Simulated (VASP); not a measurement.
Calculation: PBEsol GGA, VASP's PBE PAW potentials (set 64) (plane waves; VASP). For the alloy's cell: Run with 400 eV cut-off, 10×10×3 Γ-centred mesh, tetrahedra with Blöchl corrections, potentials Zn Se Hg.

| end member | E (eV/atom) | V (Å³/atom) | gap (eV) |
|---|---|---|---|
| HgSe (zinc blende) | -2.4052 | 28.98 | 0.00 |
| ZnSe (zinc blende) | -3.3859 | 22.36 | 1.24 |

An ordered cell with a fraction 0.25 of the second end member relaxes to

```
CELL_PARAMETERS angstrom
      0.00000     3.00381     3.00381
      3.00381     0.00000     3.00381
     12.06362    12.06362    -0.04837
ATOMIC_POSITIONS crystal
  Zn 0.99779 0.99779 0.00166
  Se 0.26846 0.26846 0.04865
  Se 0.25384 0.25384 0.30962
  Se 0.24180 0.24180 0.56865
  Se 0.23085 0.23085 0.82686
  Hg 0.01529 0.01529 0.23853
  Hg 0.00188 0.00188 0.49859
  Hg 0.99008 0.99008 0.75744
```

Unless said otherwise, spin-orbit coupling is left out, though it shifts the bands of the heavy elements here.

Question: Estimate the mixing energy, the deviation from a linear volume and the gap.

Answer: Its energy is -2.6268 eV/atom, so the mixing energy is 24 meV/atom. The volume of 27.27 Å³/atom lies -0.2 % from the linear mean. The cell is without a gap at this level.
